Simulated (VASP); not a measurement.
Output of a VASP run:

**OUTCAR**
```
 ion  position               nearest neighbor table
   1  0.000  0.000  0.359-   2 2.80   2 2.80   2 2.80
   2  0.667  0.333  0.453-   1 2.80   1 2.80   1 2.80   3 2.80   3 2.80   3 2.80
   3  0.333  0.667  0.547-   4 2.80   4 2.80   4 2.80   2 2.80   2 2.80   2 2.80
   4  0.000  0.000  0.641-   3 2.80   3 2.80   3 2.80
  LATTYP: Found a hexagonal cell.
 ALAT       =     2.8048974087
 C/A-ratio  =     8.6775164248
 Subroutine PRICEL returns:
 Original cell was already a primitive cell.
 Subroutine GETGRP returns: Found 12 space group operations
The static configuration has the point symmetry D_3d.
The dynamic configuration has the point symmetry D_3d.
 Subroutine INISYM returns: Found 12 space group operations
 Subroutine IBZKPT returns following result:
 Found     16 irreducible k-points:

 Following reciprocal coordinates:
            Coordinates               Weight
  0.000000  0.000000  0.000000      1.000000
  0.090909 -0.000000  0.000000      6.000000
  0.181818 -0.000000  0.000000      6.000000
  0.272727 -0.000000  0.000000      6.000000
  0.363636  0.000000  0.000000      6.000000
  0.454545 -0.000000  0.000000      6.000000
  0.090909  0.090909  0.000000      6.000000
  0.181818  0.090909  0.000000     12.000000
  0.272727  0.090909  0.000000     12.000000
  0.363636  0.090909  0.000000     12.000000
  0.454545  0.090909  0.000000      6.000000
  0.181818  0.181818  0.000000      6.000000
  0.272727  0.181818  0.000000     12.000000
  0.363636  0.181818  0.000000     12.000000
  0.272727  0.272727  0.000000      6.000000
  0.363636  0.272727  0.000000      6.000000
   k-points           NKPTS =     16   k-points in BZ     NKDIM =     16   number of bands    NBANDS=     24
   number of dos      NEDOS =    301   number of ions     NIONS =      4
   total plane-waves  NPLWV =  23520
   dimension x,y,z NGX =    14 NGY =   14 NGZ =  120
   dimension x,y,z NGXF=    28 NGYF=   28 NGZF=  240
   ions per type =               4
   PREC   = normal    normal or accurate (medium, high low for compatibility)
   ISTART =      0    job   : 0-new  1-cont  2-samecut
   ICHARG =      2    charge: 1-file 2-atom 10-const
   ISPIN  =      1    spin polarized calculation?
   LNONCOLLINEAR =      F non collinear calculations
   LSORBIT =      F    spin-orbit coupling
   INIWAV =      1    electr: 0-lowe 1-rand  2-diag
   ENCUT  =  400.0 eV  29.40 Ry    5.42 a.u.   4.57  4.57 39.69*2*pi/ulx,y,z
   NELM   =    100;   NELMIN=  4; NELMDL= -5     # of ELM steps
   EDIFF  = 0.1E-04   stopping-criterion for ELM
   LREAL  =      F    real-space projection
   NLSPLINE    = F    spline interpolate recip. space projectors
   LMAXMIX     =    6 max onsite mixed and CHGCAR
   VOSKOWN=      0    Vosko Wilk Nusair interpolation
   EDIFFG = -.3E-01   stopping-criterion for IOM
   NSW    =     50    number of steps for IOM
   NBLOCK =      1;   KBLOCK =     50    inner block; outer block
   IBRION =      2    ionic relax: 0-MD 1-quasi-New 2-CG
   NFREE  =      1    steps in history (QN), initial steepest desc. (CG)
   ISIF   =      2    stress and relaxation
   ISYM   =      2    0-nonsym 1-usesym 2-fastsym
   TEIN   =    0.0    initial temperature
   TEBEG  =    0.0;   TEEND  =   0.0 temperature during run
   SMASS  =  -3.00    Nose mass-parameter (am)
   PSTRESS=    0.0 pullay stress
   NELECT =      40.0000    total number of electrons
   EFERMI =   0.00;   METHOD = LEGACY
   ISMEAR =     1;   SIGMA  =   0.10  broadening in eV -4-tet -1-fermi 0-gaus
   IALGO  =     38    algorithm
   LDIAG  =      T    sub-space diagonalisation (order eigenvalues)
   IMIX   =      4    mixing-type and parameters
     AMIX     =   0.40;   BMIX     =  1.00
     AMIX_MAG =   1.60;   BMIX_MAG =  1.00
     AMIN     =   0.10
   GGA     = PE    functional components
   VOSKOWN =     0    Vosko Wilk Nusair interpolation
   LHFCALC =     F    Hartree Fock is set to
   LHFONE  =     F    Hartree Fock one center treatment
   AEXX    =    0.0000 exact exchange contribution
...
```

### OSZICAR
```
...
DAV:   7    -0.282478850082E+02   -0.44080E+01   -0.45631E+01   888   0.464E+01    0.199E+01
DAV:   8    -0.233967310204E+02    0.48512E+01   -0.12762E+01   936   0.250E+01    0.576E+00
DAV:   9    -0.233489479259E+02    0.47783E-01   -0.75252E+00   920   0.164E+01    0.596E+00
DAV:  10    -0.231205260055E+02    0.22842E+00   -0.13225E+00   880   0.793E+00    0.106E+00
DAV:  11    -0.231251868239E+02   -0.46608E-02   -0.32030E-02   976   0.117E+00    0.967E-01
DAV:  12    -0.231215998540E+02    0.35870E-02   -0.48746E-03   888   0.432E-01    0.590E-01
DAV:  13    -0.231193347968E+02    0.22651E-02   -0.95304E-03   864   0.621E-01    0.609E-02
DAV:  14    -0.231193862848E+02   -0.51488E-04   -0.34803E-04   832   0.136E-01    0.882E-02
DAV:  15    -0.231193571679E+02    0.29117E-04   -0.22976E-04   896   0.107E-01    0.211E-02
DAV:  16    -0.231193654511E+02   -0.82832E-05   -0.24479E-05   520   0.308E-02
   1 F= -.23119365E+02 E0= -.23116037E+02  d E =-.231194E+02
       N       E                     dE             d eps       ncg     rms          rms(c)
DAV:   1    -0.231200545384E+02   -0.69737E-03   -0.80279E-01   768   0.464E+00    0.174E-01
DAV:   2    -0.231209927462E+02   -0.93821E-03   -0.97153E-03   784   0.696E-01    0.155E-01
DAV:   3    -0.231211632206E+02   -0.17047E-03   -0.26684E-03   912   0.348E-01    0.157E-01
DAV:   4    -0.231210059384E+02    0.15728E-03   -0.35444E-03   864   0.405E-01    0.162E-01
DAV:   5    -0.231208829377E+02    0.12300E-03   -0.73341E-04   912   0.183E-01    0.157E-02
DAV:   6    -0.231208786834E+02    0.42542E-05   -0.22630E-05   632   0.299E-02
   2 F= -.23120879E+02 E0= -.23117626E+02  d E =-.151323E-02
       N       E                     dE             d eps       ncg     rms          rms(c)
DAV:   1    -0.231208805101E+02    0.24276E-05   -0.71109E-04   768   0.137E-01    0.651E-03
DAV:   2    -0.231208829237E+02   -0.24136E-05   -0.94541E-06   384   0.231E-02    0.234E-03
DAV:   3    -0.231208848975E+02   -0.19737E-05   -0.26429E-06   384   0.120E-02    0.599E-03
DAV:   4    -0.231208851517E+02   -0.25427E-06   -0.84169E-07   384   0.665E-03
   3 F= -.23120885E+02 E0= -.23117638E+02  d E =-.151970E-02
       N       E                     dE             d eps       ncg     rms          rms(c)
DAV:   1    -0.231209683404E+02   -0.83443E-04   -0.36128E-02   768   0.980E-01    0.368E-02
DAV:   2    -0.231210190670E+02   -0.50727E-04   -0.47772E-04   800   0.156E-01    0.332E-02
DAV:   3    -0.231210290278E+02   -0.99608E-05   -0.25074E-04   872   0.108E-01    0.592E-02
DAV:   4    -0.231210066900E+02    0.22338E-04   -0.62305E-05   560   0.565E-02    0.147E-02
DAV:   5    -0.231210081985E+02   -0.15084E-05   -0.20119E-05   448   0.293E-02
   4 F= -.23121008E+02 E0= -.23117753E+02  d E =-.123047E-03
       N       E                     dE             d eps       ncg     rms          rms(c)
DAV:   1    -0.231209227607E+02    0.83929E-04   -0.32480E-01   768   0.294E+00    0.113E-01
DAV:   2    -0.231213888828E+02   -0.46612E-03   -0.44837E-03   800   0.477E-01    0.112E-01
DAV:   3    -0.231214589644E+02   -0.70082E-04   -0.24907E-03   920   0.343E-01    0.178E-01
DAV:   4    -0.231212529055E+02    0.20606E-03   -0.56149E-04   856   0.167E-01    0.444E-02
DAV:   5    -0.231212543250E+02   -0.14194E-05   -0.15091E-04   920   0.784E-02    0.263E-02
DAV:   6    -0.231212488900E+02    0.54350E-05   -0.40622E-05   440   0.481E-02
   5 F= -.23121249E+02 E0= -.23117994E+02  d E =-.363738E-03
```

**OUTCAR**
```
------------------------ aborting loop because EDIFF is reached ----------------------------------------
  FORCE on cell =-STRESS in cart. coord.  units (eV):
  Direction    XX          YY          ZZ          XY          YZ          ZX
  --------------------------------------------------------------------------------------
  Total       -4.0272878     -4.0272867     -0.1494758     -0.0000008      0.0000000      0.0000000
  in kB      -38.9086606    -38.9086506     -1.4441243     -0.0000081      0.0000000      0.0000000
  external PRESSURE =     -26.4204785 kB  Pullay stress =       0.0000000 kB
  volume of cell :      165.84
      direct lattice vectors                 reciprocal lattice vectors
     2.804897409  0.000000000  0.000000000     0.356519278  0.205836454  0.000000000
    -1.402448198  2.429112098  0.000000000     0.000000000  0.411673056  0.000000000
     0.000000000  0.000000000 24.339543334     0.000000000  0.000000000  0.041085405
 POSITION                                       TOTAL-FORCE (eV/Angst)
 -----------------------------------------------------------------------------------
      0.00000      0.00000      8.73979        -0.000000     -0.000000      0.014408
      1.40245      0.80970     11.03572         0.000000      0.000000      0.001686
     -0.00000      1.61941     13.30382        -0.000000      0.000000     -0.001686
      0.00000      0.00000     15.59975        -0.000000      0.000000     -0.014408
 -----------------------------------------------------------------------------------
    total drift:                                0.000000     -0.000000      0.000000
  FREE ENERGIE OF THE ION-ELECTRON SYSTEM (eV)
  ---------------------------------------------------
  free  energy   TOTEN  =       -23.1212488900 eV

  energy  without entropy=      -23.1114852781  energy(sigma->0) =      -23.11799435

 reached required accuracy - stopping structural energy minimisation
```
(Selected blocks of OUTCAR.)

### POSCAR
```
Pt(111) slab
1
    2.8048974087    -0.0000000000    -0.0000000000
   -1.4024481984     2.4291120975     0.0000000000
    0.0000000000     0.0000000000    24.3395433340
Pt
4
Direct
  0.0000000000   0.0000000000   0.3588600000
  0.6666670000   0.3333330000   0.4529530000
  0.3333330000   0.6666670000   0.5470470000
  0.0000000000   0.0000000000   0.6411400000
```

Write an INCAR and KPOINTS that could have produced this output.

Several could match; the one computed here: the input of the run itself, PBE GGA, plane waves, VASP's PBE PAW potentials (set 64).

**INCAR**
```
SYSTEM=Pt(111) slab
PREC=Normal; ENCUT=400; LREAL=F
LASPH=T
EDIFF=1E-5; NELM=100; NELMIN=4
ALGO=Normal; LMAXMIX=6
ISMEAR=1; SIGMA=0.1
GGA=PE
IBRION=2; NSW=50; ISIF=2
EDIFFG=-0.03
LWAVE=T; LCHARG=F
DIPOL=0.5 0.5 0.5
LDIPOL=T; IDIPOL=3
```

File KPOINTS:
```
Regular mesh
0
G
11 11 1
0 0 0
```

POTCAR, in this order: Pt (PBE.64 set). Program: vasp_std.

The cell is a thin slab with vacuum, built from Pt (fcc): (111) face. VASP warned that the highest band is occupied, so more bands are needed.
